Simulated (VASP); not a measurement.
Output of a VASP run:

OSZICAR:
```
...
DAV:   2    -0.740208098700E+02   -0.36303E-03   -0.55080E-03   936   0.387E-01    0.647E-02
DAV:   3    -0.740207662317E+02    0.43638E-04   -0.24085E-04  1074   0.866E-02    0.444E-02
DAV:   4    -0.740207582981E+02    0.79336E-05   -0.61891E-05   928   0.383E-02
  12 F= -.74020758E+02 E0= -.74020758E+02  d E =-.243612E-02
       N       E                     dE             d eps       ncg     rms          rms(c)
DAV:   1    -0.740211861772E+02   -0.41995E-03   -0.10872E-01   758   0.172E+00    0.164E-01
DAV:   2    -0.740214505103E+02   -0.26433E-03   -0.39255E-03   936   0.326E-01    0.551E-02
DAV:   3    -0.740214194449E+02    0.31065E-04   -0.17194E-04  1049   0.738E-02    0.364E-02
DAV:   4    -0.740214156356E+02    0.38093E-05   -0.45099E-05   904   0.326E-02
  13 F= -.74021416E+02 E0= -.74021416E+02  d E =-.309346E-02
       N       E                     dE             d eps       ncg     rms          rms(c)
DAV:   1    -0.740225242389E+02   -0.11048E-02   -0.13507E-01   758   0.188E+00    0.152E-01
DAV:   2    -0.740229061054E+02   -0.38187E-03   -0.49840E-03   929   0.347E-01    0.662E-02
DAV:   3    -0.740228837634E+02    0.22342E-04   -0.19430E-04  1056   0.795E-02    0.495E-02
DAV:   4    -0.740228803021E+02    0.34613E-05   -0.40732E-05   832   0.325E-02
  14 F= -.74022880E+02 E0= -.74022880E+02  d E =-.146467E-02
       N       E                     dE             d eps       ncg     rms          rms(c)
DAV:   1    -0.740230106378E+02   -0.12687E-03   -0.74633E-02   758   0.140E+00    0.116E-01
DAV:   2    -0.740232170260E+02   -0.20639E-03   -0.26948E-03   929   0.254E-01    0.503E-02
DAV:   3    -0.740232055141E+02    0.11512E-04   -0.10503E-04  1024   0.588E-02    0.363E-02
DAV:   4    -0.740232047146E+02    0.79941E-06   -0.21289E-05   657   0.245E-02
  15 F= -.74023205E+02 E0= -.74023205E+02  d E =-.178908E-02
       N       E                     dE             d eps       ncg     rms          rms(c)
DAV:   1    -0.740231799963E+02    0.25518E-04   -0.14568E-01   744   0.194E+00    0.184E-01
DAV:   2    -0.740236593898E+02   -0.47939E-03   -0.61860E-03   944   0.387E-01    0.766E-02
DAV:   3    -0.740236250818E+02    0.34308E-04   -0.25536E-04  1019   0.874E-02    0.507E-02
DAV:   4    -0.740236163142E+02    0.87676E-05   -0.55660E-05   912   0.379E-02
  16 F= -.74023616E+02 E0= -.74023616E+02  d E =-.411600E-03
       N       E                     dE             d eps       ncg     rms          rms(c)
DAV:   1    -0.740236871046E+02   -0.62023E-04   -0.15085E-02   758   0.624E-01    0.568E-02
DAV:   2    -0.740237387044E+02   -0.51600E-04   -0.67226E-04   920   0.128E-01    0.231E-02
DAV:   3    -0.740237344624E+02    0.42420E-05   -0.23679E-05   732   0.281E-02    0.177E-02
DAV:   4    -0.740237327508E+02    0.17117E-05   -0.69762E-06   526   0.147E-02
  17 F= -.74023733E+02 E0= -.74023733E+02  d E =-.528036E-03
       N       E                     dE             d eps       ncg     rms          rms(c)
DAV:   1    -0.740239094516E+02   -0.17499E-03   -0.26017E-02   758   0.773E-01    0.713E-02
DAV:   2    -0.740240105259E+02   -0.10107E-03   -0.12983E-03   952   0.176E-01    0.332E-02
DAV:   3    -0.740240065692E+02    0.39567E-05   -0.48550E-05   897   0.385E-02    0.269E-02
DAV:   4    -0.740240061646E+02    0.40457E-06   -0.71918E-06   561   0.145E-02
  18 F= -.74024006E+02 E0= -.74024006E+02  d E =-.273414E-03
```

### OUTCAR
```
------------------------ aborting loop because EDIFF is reached ----------------------------------------
  FORCE on cell =-STRESS in cart. coord.  units (eV):
  Direction    XX          YY          ZZ          XY          YZ          ZX
  --------------------------------------------------------------------------------------
  Total        1.9961461     -1.6365011     -0.1969985      0.0000000      0.0000000      0.0000000
  in kB        8.8722271     -7.2737207     -0.8755951      0.0000000      0.0000000      0.0000000
  external PRESSURE =       0.2409704 kB  Pullay stress =       0.0000000 kB
  volume of cell :      360.47
      direct lattice vectors                 reciprocal lattice vectors
     4.546259540  0.000000000  0.000000000     0.219961045  0.000000000  0.000000000
     0.000000000  3.214691164  0.000000000     0.000000000  0.311071873  0.000000000
     0.000000000  0.000000000 24.664753790     0.000000000  0.000000000  0.040543685
 POSITION                                       TOTAL-FORCE (eV/Angst)
 -----------------------------------------------------------------------------------
      1.12276      0.00000     16.48743         0.020598      0.000000     -0.005194
      1.18871      0.00000     13.14652        -0.012441      0.000000      0.014619
      3.48672      1.60735     14.74919        -0.027161      0.000000     -0.003986
      1.21359      0.00000      9.91556        -0.027161      0.000000      0.003986
      3.46184      1.60735     11.51823        -0.012441      0.000000     -0.014619
      3.39589      1.60735      8.17732         0.020598      0.000000      0.005194
      2.06354      1.60735     16.00266         0.012842      0.000000     -0.016687
      0.04622      0.00000     14.75695         0.010247      0.000000     -0.005163
      2.32113      1.60735     13.12642        -0.004086      0.000000     -0.000415
      0.04800      0.00000     11.53834        -0.004086      0.000000      0.000415
      2.31935      1.60735      9.90780         0.010247      0.000000      0.005163
      4.33667      0.00000      8.66209         0.012842      0.000000      0.016687
 -----------------------------------------------------------------------------------
    total drift:                               -0.002086      0.000000      0.000007
  FREE ENERGIE OF THE ION-ELECTRON SYSTEM (eV)
  ---------------------------------------------------
  free  energy   TOTEN  =       -74.0240061646 eV

  energy  without entropy=      -74.0240061646  energy(sigma->0) =      -74.02400616

 reached required accuracy - stopping structural energy minimisation
```
(Selected blocks of OUTCAR.)

### POSCAR
```
BP(110) slab
1
    4.5462595402     0.0000000000     0.0000000000
    0.0000000000     3.2146911636    -0.0000000000
   -0.0000000000    -0.0000000000    24.6647537898
P B
6 6
Direct
  0.2500000000   0.0000000000   0.6629190000
  0.2500000000   0.0000000000   0.5325840000
  0.7500000000   0.5000000000   0.5977520000
  0.2500000000   0.0000000000   0.4022480000
  0.7500000000   0.5000000000   0.4674160000
  0.7500000000   0.5000000000   0.3370810000
  0.5000000000   0.5000000000   0.6629190000
  0.0000000000   0.0000000000   0.5977520000
  0.5000000000   0.5000000000   0.5325840000
  0.0000000000   0.0000000000   0.4674160000
  0.5000000000   0.5000000000   0.4022480000
  0.0000000000   0.0000000000   0.3370810000
```

**Question.** Reconstruct the remaining input files.

**Answer.** One answer among several that fit: the input of the run itself, PBE GGA, plane waves, VASP's PBE PAW potentials (set 64).

**INCAR**
```
SYSTEM=BP(110) slab
PREC=Normal; ENCUT=450; LREAL=F
LASPH=T
EDIFF=1E-5; NELM=100; NELMIN=4
ALGO=Normal
ISMEAR=0; SIGMA=0.05
GGA=PE
IBRION=2; NSW=50; ISIF=2
EDIFFG=-0.03
LWAVE=T; LCHARG=F
DIPOL=0.5 0.5 0.5
LDIPOL=T; IDIPOL=3
```

### KPOINTS
```
Regular mesh
0
gamma
  5 6 1
0 0 0
```

POTCAR, in this order: P B (PBE.64 set). Program: vasp_std.

At this cut-off the stress carries a Pulay error, which pulls relaxed volumes low.

The cell is a thin slab with vacuum, built from BP (zinc blende): (110) face.
